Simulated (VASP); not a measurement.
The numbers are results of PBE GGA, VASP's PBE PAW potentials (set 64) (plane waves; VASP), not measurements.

The input files of a VASP run:

File KPOINTS:
```
Automatic mesh
0
Gamma
8 8 8
0 0 0
```

INCAR:
```
SYSTEM = YN
PREC = Accurate
ENCUT = 520
EDIFF = 1E-6
NELM = 100
ALGO = Normal
LREAL = .FALSE.
LASPH = .TRUE.
ISMEAR = -5
GGA = PE
LMAXMIX = 4
LWAVE = .FALSE.
LCHARG = .FALSE.
ISIF = 2
```

### POSCAR
```
YN
4.97760
  0.0000000000   0.5000000000   0.5000000000
  0.5000000000   0.0000000000   0.5000000000
  0.5000000000   0.5000000000   0.0000000000
Y N
1 1
Cart
  0.0000000000   0.0000000000   0.0000000000
  0.5000000000   0.5000000000   0.5000000000
```

POTCAR, in this order: Y_sv N (PBE.64 set). Program: vasp_std.

Output of the run:

### OSZICAR
```
       N       E                     dE             d eps       ncg     rms          rms(c)
DAV:   1     0.537055635810E+02    0.53706E+02   -0.86265E+03   696   0.133E+03
DAV:   2    -0.186731026075E+02   -0.72379E+02   -0.66760E+02   884   0.246E+02
DAV:   3    -0.218208199777E+02   -0.31477E+01   -0.31246E+01   896   0.465E+01
DAV:   4    -0.219268049358E+02   -0.10598E+00   -0.10591E+00   976   0.768E+00
DAV:   5    -0.219278738245E+02   -0.10689E-02   -0.10688E-02   852   0.781E-01    0.281E+01
DAV:   6    -0.184182784158E+02    0.35096E+01   -0.18748E+01   820   0.301E+01    0.297E+01
DAV:   7    -0.182277904161E+02    0.19049E+00   -0.14513E+00   868   0.904E+00    0.225E+01
DAV:   8    -0.182159533984E+02    0.11837E-01   -0.34165E-01   816   0.539E+00    0.865E+00
DAV:   9    -0.181996116281E+02    0.16342E-01   -0.63938E-02   868   0.206E+00    0.708E-01
DAV:  10    -0.181997696150E+02   -0.15799E-03   -0.82208E-04   876   0.287E-01    0.616E-01
DAV:  11    -0.182000112416E+02   -0.24163E-03   -0.10261E-03   832   0.339E-01    0.860E-02
DAV:  12    -0.182000004444E+02    0.10797E-04   -0.11890E-04   824   0.958E-02    0.145E-01
DAV:  13    -0.181999993833E+02    0.10611E-05   -0.59835E-06   912   0.239E-02    0.388E-02
DAV:  14    -0.181999988248E+02    0.55841E-06   -0.81241E-07   420   0.891E-03
   1 F= -.18199999E+02 E0= -.18199999E+02  d E =0.000000E+00
```

OUTCAR:
```
------------------------ aborting loop because EDIFF is reached ----------------------------------------
  FORCE on cell =-STRESS in cart. coord.  units (eV):
  Direction    XX          YY          ZZ          XY          YZ          ZX
  --------------------------------------------------------------------------------------
  Total       -1.2365782     -1.2365782     -1.2365782      0.0000000     -0.0000000      0.0000000
  in kB      -64.2587379    -64.2587379    -64.2587379      0.0000000     -0.0000000      0.0000000
  external PRESSURE =     -64.2587379 kB  Pullay stress =       0.0000000 kB
  volume of cell :       30.83
      direct lattice vectors                 reciprocal lattice vectors
     0.000000000  2.488800000  2.488800000    -0.200900032  0.200900032  0.200900032
     2.488800000  0.000000000  2.488800000     0.200900032 -0.200900032  0.200900032
     2.488800000  2.488800000  0.000000000     0.200900032  0.200900032 -0.200900032
 POSITION                                       TOTAL-FORCE (eV/Angst)
 -----------------------------------------------------------------------------------
      0.00000      0.00000      0.00000        -0.000000     -0.000000     -0.000000
      2.48880      2.48880      2.48880         0.000000      0.000000      0.000000
 -----------------------------------------------------------------------------------
    total drift:                                0.000000      0.000000      0.000000
  FREE ENERGIE OF THE ION-ELECTRON SYSTEM (eV)
  ---------------------------------------------------
  free  energy   TOTEN  =       -18.1999988248 eV

  energy  without entropy=      -18.1999988248  energy(sigma->0) =      -18.19999882
```
(Selected blocks of OUTCAR.)

OUTCAR:
```
 val. band max:        3.8382334867   @ k =   0.0000   0.0000   0.0000

 cond. band min:       4.1109690163   @ k =   0.5000   0.5000   0.0000


 Fermi energy:         3.8709453002

 k-point     1 :       0.0000    0.0000    0.0000
  band No.  band energies     occupation
      1     -37.2340      2.00000
      2     -16.9167      2.00000
      3     -16.9167      2.00000
      4     -16.9167      2.00000
      5      -8.9361      2.00000
      6       3.8382      2.00000
      7       3.8382      2.00000
      8       3.8382      2.00000
      9       6.8897      0.00000
     10       6.8897      0.00000
     11       6.8897      0.00000
     12       7.5095      0.00000

 k-point     2 :       0.1250    0.0000    0.0000
  band No.  band energies     occupation
      1     -37.2204      2.00000
      2     -17.0669      2.00000
      3     -16.9274      2.00000
      4     -16.9274      2.00000
      5      -8.7079      2.00000
      6       2.9453      2.00000
      7       3.3736      2.00000
      8       3.3736      2.00000
      9       6.9819      0.00000
     10       7.2413      0.00000
     11       7.2413      0.00000
     12       8.3798      0.00000

 k-point     3 :       0.2500    0.0000    0.0000
  band No.  band energies     occupation
      1     -37.1876      2.00000
      2     -17.4047      2.00000
      3     -16.9531      2.00000
      4     -16.9531      2.00000
      5      -8.1661      2.00000
      6       1.4773      2.00000
      7       2.5584      2.00000
      8       2.5584      2.00000
      9       7.3634      0.00000
     10       8.1422      0.00000
     11       8.1422      0.00000
     12       9.8996      0.00000

 k-point     4 :       0.3750    0.0000    0.0000
  band No.  band energies     occupation
      1     -37.1545      2.00000
      2     -17.7142      2.00000
      3     -16.9784      2.00000
      4     -16.9784      2.00000
      5      -7.6218      2.00000
      6       0.3407      2.00000
...
```

The compound is YN in the rock salt structure. The cell was not relaxed at this level. The run is one of a series of settings (ISMEAR = -5, SIGMA removed against the base run), some of them coarse on purpose.
